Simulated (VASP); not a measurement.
Band gaps of InP (space group P6_3mc) from VASP (PAW), without and with spin-orbit coupling. Semilocal levels are at their own relaxed cell, hybrids and mBJ at PBE's; 0.00 means no gap at that level.  Unless said otherwise, spin-orbit coupling is left out, though it shifts the bands of the heavy elements here.

The cell of the PBEsol run:

```xyz
4
Lattice="4.1496 0.0000 0.0000 -2.0748 3.5937 0.0000 0.0000 0.0000 6.8046" Properties=species:S:1:pos:R:3 pbc="T T T"
In     2.0748     1.1979     3.4030
In     0.0000     2.3958     0.0007
P      2.0748     1.1979     5.9533
P      0.0000     2.3958     2.5510
```

```json
[
 {"level": "PBEsol", "gap without SOC (eV)": "0.64", "gap with SOC (eV)": "___", "shift (eV)": "___"}
]
```

### Question
Fill in the missing entries.

### Answer

- PBEsol, gap with SOC (eV): 0.61
- PBEsol, shift (eV): -0.03

Only levels that ran to the end are used. Left out are those held back, those with too coarse a band path, GW runs whose mesh misses a band edge, hybrids' fits of cells that aren't cubic and levels without matching references; a question may draw on a part of the rest.

The structure comes from a computed database's InP entry (P6_3mc); how it stands against other phases isn't given here. It was relaxed first. Symmetry was kept, so distortions that lower it aren't found.
